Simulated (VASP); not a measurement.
Calculation: PBEsol GGA, VASP's PBE PAW potentials (set 64) (plane waves; VASP).

VASP input:

KPOINTS:
```
Regular mesh
0
Gamma
 10 10 10
```

**INCAR**
```
ISMEAR = 0   # Gaussian
NSW = 40
PREC = Accurate
NELM = 100   # most electronic steps
EDIFFG = -0.02
SIGMA = 0.05   # width (eV)
ENCUT = 620
LWAVE = .False.
GGA = PS   # PBEsol
LCHARG = .False.
ALGO = Normal   # blocked Davidson
LASPH = .True.
PSTRESS = 50   # kbar
IBRION = 2   # conjugate gradients
LREAL = .False.   # projection in real space or not
SYSTEM = NaF
EDIFF = 1E-6   # SCF stop (eV)
ISIF = 3
```

File POSCAR:
```
NaF
1.0
  0.0000000000   2.2483000031   2.2483000031
  2.2483000031   0.0000000000   2.2483000031
  2.2483000031   2.2483000031   0.0000000000
Na F
1 1
Cart
  0.0000000000   0.0000000000   0.0000000000
  2.2483000031   2.2483000031   2.2483000031
```

POTCAR, in this order: Na_pv F (PBE.64 set). Program: vasp_std.

Problem. Predict the energy per atom (σ→0) and band gap (on the k-mesh).

Solution. 
```json
{
 "energy per atom (σ→0)": "-4.368 eV/atom",
 "band gap (on the k-mesh)": "6.66 eV"
}
```

File OSZICAR:
```
...
DAV:   6    -0.875204007265E+01    0.74620E+00   -0.30808E+00  1276   0.194E+01    0.176E+00
DAV:   7    -0.873786168373E+01    0.14178E-01   -0.28344E-02  1046   0.265E+00    0.101E+00
DAV:   8    -0.873585924129E+01    0.20024E-02   -0.22311E-02  1058   0.390E+00    0.118E-01
DAV:   9    -0.873642247981E+01   -0.56324E-03   -0.37809E-03  1199   0.714E-01    0.845E-02
DAV:  10    -0.873631721454E+01    0.10527E-03   -0.54789E-04  1070   0.351E-01    0.836E-03
DAV:  11    -0.873631954494E+01   -0.23304E-05   -0.22004E-05  1184   0.111E-01    0.515E-03
DAV:  12    -0.873631957246E+01   -0.27514E-07   -0.23480E-06  1066   0.241E-02
   1 F= -.80269832E+01 E0= -.80269832E+01  d E =-.802698E+01
```

The compound is NaF in the rock salt structure. It was relaxed first under an external pressure of 5 GPa. With PSTRESS set, F and E0 in the last line of OSZICAR are the enthalpy E + pV, not the energy.
